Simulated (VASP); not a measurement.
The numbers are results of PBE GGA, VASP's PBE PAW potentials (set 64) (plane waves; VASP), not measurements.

VASP ran on this input.

File KPOINTS:
```
Automatic mesh
0
Gamma
5 3 1
0 0 0
```

### POSCAR
```
BaF2(110) slab
1
    4.4466163013     0.0000000000     0.0000000000
    0.0000000000     6.2884651422     0.0000000000
    0.0000000000     0.0000000000    28.5538774738
Ba F
6 12
Direct
  0.0000000000   0.0000000000   0.3099869298
  0.5000000000   0.5000000000   0.3794450746
  0.0000000000   0.0000000000   0.4622676718
  0.5000000000   0.5000000000   0.5377323282
  0.0000000000   0.0000000000   0.6205549254
  0.5000000000   0.5000000000   0.6900130702
  0.5000000000   0.2329050569   0.3062527755
  0.0000000000   0.2489406927   0.3828360496
  0.0000000000   0.7510593073   0.3828360496
  0.5000000000   0.7670949431   0.3062527755
  0.5000000000   0.2506250436   0.4602577395
  0.0000000000   0.2493749564   0.5397422605
  0.0000000000   0.7506250436   0.5397422605
  0.5000000000   0.7493749564   0.4602577395
  0.5000000000   0.2510593073   0.6171639504
  0.0000000000   0.2670949431   0.6937472245
  0.0000000000   0.7329050569   0.6937472245
  0.5000000000   0.7489406927   0.6171639504
```

**INCAR**
```
! general
SYSTEM  = BaF2(110) slab
PREC    = Normal
ENCUT   = 450   ! plane-wave cut-off (eV)
LREAL   = Auto   ! projection in real space or not
LASPH   = T   ! aspherical one-centre terms

! electronic loop
EDIFF   = 1E-6
NELM    = 100   ! most electronic steps
NELMIN  = 4
ALGO    = Normal   ! blocked Davidson
LMAXMIX = 4

! smearing
ISMEAR  = 0   ! Gaussian
SIGMA   = 0.05

! functional
GGA     = PE   ! PBE

! output
LWAVE   = F
LCHARG  = F
LORBIT  = 11   ! lm-projected
LVHAR   = T

! other
LDIPOL  = T
IDIPOL  = 3
DIPOL   = 0.5 0.5 0.5
```

POTCAR, in this order: Ba_sv F (PBE.64 set). Program: vasp_std. Read from the step before: WAVECAR.

Unless said otherwise, spin-orbit coupling is left out, though it shifts the bands of the heavy elements here.

Question: Estimate the energy per atom (σ→0), band gap (on the k-mesh).

Answer: 
```
Item                               Value
------------------------  --------------
energy per atom (σ→0)     -5.631 eV/atom
band gap (on the k-mesh)         5.47 eV
```

**OSZICAR**
```
       N       E                     dE             d eps       ncg     rms          rms(c)
DAV:   1    -0.101365108347E+03   -0.10137E+03   -0.30004E-05  1044   0.270E-02    0.392E-03
DAV:   2    -0.101365108034E+03    0.31223E-06   -0.60854E-06  1008   0.837E-03    0.218E-03
DAV:   3    -0.101365107700E+03    0.33428E-06   -0.55283E-07   716   0.466E-03    0.104E-03
DAV:   4    -0.101365107328E+03    0.37252E-06   -0.72082E-07   714   0.583E-03
   1 F= -.10136511E+03 E0= -.10136511E+03  d E =-.108691E-11
```

The cell is a thin slab with vacuum, built from BaF2 (fluorite): (110) face.
